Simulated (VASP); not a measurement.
Level of theory: LDA (Ceperley-Alder, Perdew-Zunger), VASP's LDA PAW potentials (set 64) (plane waves; VASP 6.6.1). Each cell was relaxed at this level, without spin-orbit coupling.

Which of these comes out without a gap?
(A) BaF2, Fm-3m (225)
(B) AgI, P6_3mc (186)
(C) TlCl, Pm-3m (221)
(D) RuAl, Pm-3m (221)

D, RuAl, Pm-3m (221). The others have gaps of 1.13 eV (AgI, P6_3mc (186)), 6.60 eV (BaF2, Fm-3m (225)), 1.55 eV (TlCl, Pm-3m (221)).
